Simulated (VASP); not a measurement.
Level of theory: HSE06 screened hybrid, VASP's PBE PAW potentials (set 64) (plane waves; VASP).

VASP input:

### INCAR
```
ALGO = Normal   ! blocked Davidson
ISIF = 0
LASPH = .TRUE.   ! aspherical one-centre terms
ENCUT = 400   ! plane-wave cut-off (eV)
GGA = PE   ! PBE
EDIFF = 1E-5   ! SCF stop (eV)
ISMEAR = 0   ! Gaussian
PREC = Normal
LHFCALC = .TRUE.
HFSCREEN = 0.2   ! 1/Angstrom
SYSTEM = Al35N36Si
LREAL = Auto   ! projection in real space or not
NELMIN = 4
LCHARG = .FALSE.
ISYM = 0
NELECT = 290.0
PRECFOCK = Fast
AEXX = 0.25
NELM = 50   ! most electronic steps
LWAVE = .FALSE.
SIGMA = 0.05   ! width (eV)
```

KPOINTS:
```
Automatic mesh
0
Gamma
1 1 1
0 0 0
```

**POSCAR**
```
Al35N36Si
10.0192030
  0.4684272449  -0.8113397860   0.0000000000
  0.4684272449   0.8113397860   0.0000000000
  0.0000000000   0.0000000000   0.9999999616
Al N Si
35 36 1
direct
  0.2220322627   0.1107804909   0.2495752784
  0.1111940906   0.2220435406   0.9996495047
  0.2217998359   0.1103800688   0.7503290056
  0.1109247373   0.2207224210   0.5002466364
  0.2232664794   0.4449037694   0.2482195551
  0.1111549596   0.5556027665   0.9995736190
  0.2200485913   0.4431435561   0.7489367176
  0.1108958401   0.5563338285   0.5003326345
  0.2220303078   0.7776296541   0.2496013305
  0.1109895423   0.8887036804   0.0002380953
  0.2218749344   0.7776497651   0.7503884486
  0.1106908944   0.8883646643   0.4997400819
  0.5561884056   0.1112842501   0.2495661977
  0.4441548383   0.2220840964   0.9997020813
  0.5553447962   0.1107441472   0.7500553459
  0.4428710275   0.2207108262   0.5003069298
  0.5546235730   0.4447657374   0.2482416661
  0.4442505239   0.5552965974   0.9990488307
  0.5560100875   0.4430589312   0.7489417737
  0.5547385676   0.7761447619   0.2482603617
  0.4441950706   0.8885106253   0.9997841663
  0.5560889990   0.7790522819   0.7489651749
  0.4429133505   0.8882623131   0.5003481435
  0.8883426015   0.1112503244   0.2494508487
  0.7777276943   0.2221633980   0.9992763285
  0.8885571562   0.1107370877   0.7499197623
  0.7774961936   0.2218360494   0.5007092886
  0.8883132144   0.4436306327   0.2495061519
  0.7774983131   0.5555670202   0.9997949279
  0.8884319556   0.4441088719   0.7499951359
  0.7783777489   0.5563659050   0.5003652790
  0.8888044228   0.7776522058   0.2496833229
  0.7775665221   0.8885253254   0.9996875353
  0.8888305464   0.7775532369   0.7504764273
  0.7783941218   0.8882664196   0.5003667129
  0.2218983082   0.1107391865   0.4409950287
  0.1113858294   0.2228933675   0.1919851412
  0.2221057985   0.1109123450   0.9415284341
  0.1110398314   0.2219248748   0.6907740273
  0.2351401991   0.4506953011   0.4443419177
  0.1113108939   0.5549667661   0.1918906629
  0.2230324999   0.4447389278   0.9395044596
  0.1110050833   0.5553575484   0.6909032090
  0.2219712687   0.7772592044   0.4410506234
  0.1109633100   0.8886507380   0.1916506278
  0.2221898074   0.7776826237   0.9415392962
  0.1107411163   0.8884123993   0.6909955112
  0.5555737015   0.1108128156   0.4411796008
  0.4447190732   0.2228111259   0.1920409231
  0.5550520225   0.1107186945   0.9413500689
  0.4440363462   0.2218566745   0.6908073913
  0.5484517217   0.4506043684   0.4444124417
  0.4441725860   0.5552475372   0.1896114550
  0.5548575411   0.4447189401   0.9395625675
  0.4439926033   0.5550034175   0.6797492778
  0.5484776988   0.7639266912   0.4443605618
  0.4447881108   0.8882400188   0.1921037603
  0.5548560309   0.7765113592   0.9395933513
  0.4441052412   0.8882490812   0.6908417146
  0.8883757560   0.1108080445   0.4410940941
  0.7777179045   0.2221393068   0.1906059720
  0.8889668693   0.1107500106   0.9412080997
  0.7775072084   0.2218968648   0.6917281068
  0.8883841202   0.4437937962   0.4411643050
  0.7766611464   0.5549894069   0.1921240860
  0.8889254185   0.4447890367   0.9412648949
  0.7771943579   0.5553168137   0.6908434872
  0.8883414034   0.7773145250   0.4411265235
  0.7767349842   0.8882501934   0.1919792552
  0.8887273809   0.7776236561   0.9416451350
  0.7772346071   0.8882184747   0.6908799868
  0.4440570135   0.5550186133   0.5004987004
```

POTCAR, in this order: Al N Si (PBE.64 set). Program: vasp_gam. Read from the step before: WAVECAR.

The run wrote:

### OUTCAR
```
 ion  position               nearest neighbor table
   1  0.222  0.111  0.250-  45 1.90  49 1.90  37 1.90  36 1.92  10 3.08  14 3.09   2 3.09  16 3.09
                             4 3.09  12 3.09   9 3.13  32 3.13  17 3.13   5 3.13  13 3.13  24 3.13
   2  0.111  0.222  1.000-  38 1.90  62 1.90  42 1.91  37 1.93   5 3.08   3 3.08   1 3.09  26 3.09
                             7 3.09  24 3.09  14 3.13  18 3.13  10 3.13  25 3.13  33 3.13   6 3.13
   3  0.222  0.110  0.750-  47 1.90  51 1.90  39 1.90  38 1.92   2 3.08  16 3.08  14 3.08   4 3.08
                            10 3.08  12 3.09  11 3.12  34 3.12  15 3.13  26 3.13  19 3.13   7 3.13
   4  0.111  0.221  0.500-  36 1.89  60 1.90  39 1.91  40 1.95   7 3.08   3 3.08  26 3.09   1 3.09
                            24 3.10   5 3.11  16 3.12  12 3.12  35 3.12  72 3.13  27 3.13   8 3.15
   5  0.223  0.445  0.248-  53 1.89  37 1.89  41 1.89  40 1.97  18 3.08   2 3.08   6 3.08  72 3.10
                            20 3.11  17 3.11   8 3.11   4 3.11   9 3.13   1 3.13  24 3.14  28 3.14
   6  0.111  0.556  1.000-  46 1.90  66 1.90  42 1.91  41 1.93   5 3.08  11 3.08  30 3.09   9 3.09
                             7 3.09  28 3.09  21 3.13  10 3.13  18 3.13  25 3.13   2 3.13  29 3.13
   7  0.220  0.443  0.749-  43 1.89  39 1.89  42 1.91  55 1.95   8 3.08   4 3.08  72 3.08   2 3.09
                             6 3.09  18 3.10  26 3.12  30 3.12  11 3.13   3 3.13  22 3.15  19 3.15
   8  0.111  0.556  0.500-  44 1.89  64 1.90  43 1.91  40 1.95   7 3.08  11 3.08  30 3.09   9 3.09
                            28 3.10   5 3.11  23 3.12  12 3.12  31 3.12  72 3.13  27 3.13   4 3.15
   9  0.222  0.778  0.250-  45 1.90  41 1.90  57 1.90  44 1.92  10 3.08  21 3.09   6 3.09  23 3.09
                            12 3.09   8 3.09   1 3.13  32 3.13   5 3.13  20 3.13  28 3.13  13 3.13
  10  0.111  0.889  0.000-  38 1.90  70 1.90  46 1.90  45 1.92   1 3.08   9 3.08  32 3.08   3 3.08
                            11 3.09  34 3.09   6 3.13   2 3.13  14 3.13  21 3.13  29 3.13  33 3.13
  11  0.222  0.778  0.750-  47 1.90  59 1.90  43 1.90  46 1.92   6 3.08  23 3.08  21 3.08   8 3.08
                            10 3.09  12 3.09   3 3.12  34 3.13  15 3.13  30 3.13  22 3.13   7 3.13
  12  0.111  0.888  0.500-  68 1.90  44 1.90  36 1.90  47 1.92  32 3.09   9 3.09   1 3.09  11 3.09
                             3 3.09  34 3.09   8 3.12  31 3.12   4 3.12  35 3.12  16 3.12  23 3.12
  13  0.556  0.111  0.250-  61 1.90  49 1.90  57 1.90  48 1.92  25 3.09  21 3.09  14 3.09  27 3.09
                            16 3.10  23 3.10  24 3.12  28 3.12   1 3.13   9 3.13  17 3.14  20 3.14
  14  0.444  0.222  1.000-  38 1.90  50 1.90  54 1.91  49 1.93  17 3.08   3 3.08   1 3.09  15 3.09
                            19 3.09  13 3.09   2 3.13  18 3.13  10 3.13  29 3.13  25 3.13  21 3.13
  15  0.555  0.111  0.750-  63 1.90  51 1.90  59 1.90  50 1.92  27 3.08  25 3.08  21 3.09  14 3.09
                            23 3.09  16 3.09  19 3.12  22 3.12  26 3.13  30 3.13  11 3.13   3 3.13
  16  0.443  0.221  0.500-  36 1.89  48 1.90  51 1.91  52 1.95  19 3.08   3 3.08  15 3.09   1 3.09
                            13 3.10  17 3.11   4 3.12  12 3.12  23 3.12  72 3.13  27 3.14  31 3.15
  17  0.555  0.445  0.248-  53 1.89  49 1.89  65 1.89  52 1.97  18 3.08  14 3.08  29 3.08  72 3.10
                            20 3.11   5 3.11  31 3.11  16 3.11   1 3.13  32 3.13  28 3.14  13 3.14
  18  0.444  0.555  0.999-  54 1.89  58 1.89  42 1.89  53 1.91  20 3.08  17 3.08   5 3.08  22 3.10
                            19 3.10   7 3.10  29 3.13   2 3.13  14 3.13  21 3.13   6 3.13  33 3.13
  19  0.556  0.443  0.749-  67 1.89  51 1.89  54 1.91  55 1.95  31 3.08  16 3.08  72 3.08  14 3.09
                            29 3.09  18 3.10  30 3.12  15 3.12   3 3.13  34 3.13  22 3.15   7 3.15
  20  0.555  0.776  0.248-  53 1.89  69 1.89  57 1.89  56 1.97  18 3.08  21 3.08  33 3.08  72 3.10
...
```

File OSZICAR:
```
       N       E                     dE             d eps       ncg     rms          rms(c)
DAV:   1    -0.615208525281E+03   -0.61521E+03   -0.17773E+01   442   0.855E+00    0.492E+01
DAV:   2    -0.615321403792E+03   -0.11288E+00   -0.34542E-01   424   0.141E+00    0.340E+01
DAV:   3    -0.615302302195E+03    0.19102E-01   -0.90027E-03   408   0.259E-01    0.209E+01
DAV:   4    -0.615294615423E+03    0.76868E-02   -0.35844E-03   410   0.134E-01    0.124E+01
DAV:   5    -0.615292155347E+03    0.24601E-02   -0.78240E-04   410   0.613E-02    0.728E+00
DAV:   6    -0.615291299192E+03    0.85615E-03   -0.23281E-04   410   0.402E-02    0.420E+00
DAV:   7    -0.615291022943E+03    0.27625E-03   -0.94006E-05   400   0.258E-02    0.242E+00
DAV:   8    -0.615290933544E+03    0.89399E-04   -0.20196E-05   218   0.131E-02    0.142E+00
DAV:   9    -0.615290905892E+03    0.27652E-04   -0.14726E-05   210   0.113E-02    0.812E-01
DAV:  10    -0.615290899724E+03    0.61684E-05   -0.56718E-06   224   0.631E-03
   1 F= -.61529090E+03 E0= -.61529090E+03  d E =-.373602E-11
```

**OUTCAR**
```
------------------------ aborting loop because EDIFF is reached ----------------------------------------
  volume of cell :      764.49
      direct lattice vectors                 reciprocal lattice vectors
     4.693267657 -8.128978018  0.000000000     0.106535582 -0.061508347  0.000000000
     4.693267657  8.128978018  0.000000000     0.106535582  0.061508347  0.000000000
     0.000000000  0.000000000 10.019202615     0.000000000  0.000000000  0.099808342
  FREE ENERGIE OF THE ION-ELECTRON SYSTEM (eV)
  ---------------------------------------------------
  free  energy   TOTEN  =      -615.2908997238 eV

  energy  without entropy=     -615.2908997238  energy(sigma->0) =     -615.29089972

  exchange ACFDT corr.  =         0.00000000  see jH, gK, PRB 81, 115126
```
(Selected blocks of OUTCAR.)

OUTCAR:
```
 val. band max:       10.1238531537   @ k =   0.0000   0.0000   0.0000

 cond. band min:      11.3710687232   @ k =   0.0000   0.0000   0.0000


 Fermi energy:        10.3623112421

 k-point     1 :       0.0000    0.0000    0.0000
  band No.  band energies     occupation
      1     -11.8244      2.00000
      2     -11.0110      2.00000
      3     -10.5924      2.00000
      4     -10.4178      2.00000
      5     -10.3326      2.00000
      6     -10.3296      2.00000
      7     -10.1481      2.00000
      8     -10.1462      2.00000
      9     -10.1174      2.00000
     10      -9.8043      2.00000
     11      -9.7391      2.00000
     12      -9.7088      2.00000
     13      -9.7061      2.00000
     14      -9.4887      2.00000
     15      -9.4864      2.00000
     16      -9.4729      2.00000
     17      -9.4706      2.00000
     18      -9.4551      2.00000
     19      -9.4540      2.00000
     20      -9.4489      2.00000
     21      -9.4197      2.00000
     22      -9.2782      2.00000
     23      -9.0547      2.00000
     24      -9.0538      2.00000
     25      -8.9826      2.00000
     26      -8.8648      2.00000
     27      -8.8090      2.00000
     28      -8.7984      2.00000
     29      -8.7773      2.00000
     30      -8.7769      2.00000
     31      -8.7740      2.00000
     32      -8.7175      2.00000
     33      -8.7161      2.00000
     34      -8.6656      2.00000
     35      -8.6635      2.00000
     36      -8.6342      2.00000
     37      -1.8983      2.00000
     38      -1.2749      2.00000
     39      -0.4840      2.00000
     40      -0.4830      2.00000
     41      -0.1441      2.00000
     42      -0.1427      2.00000
     43      -0.1072      2.00000
     44      -0.0750      2.00000
     45      -0.0743      2.00000
     46      -0.0563      2.00000
     47      -0.0531      2.00000
     48      -0.0025      2.00000
     49      -0.0017      2.00000
     50       0.0116      2.00000
     51       0.0123      2.00000
...
```

The cell is charged, with a uniform compensating background. The supercell is sampled at Γ alone, which is coarse: total energies, pressure and levels can be off, energies of defects by several tenths of an eV.

The cell is a supercell with a defect, built from AlN (wurtzite): Si_Al, charge -1. The cell's shape comes from a PBE relaxation. The run is not spin-polarised, so no state with unpaired spins was tried.
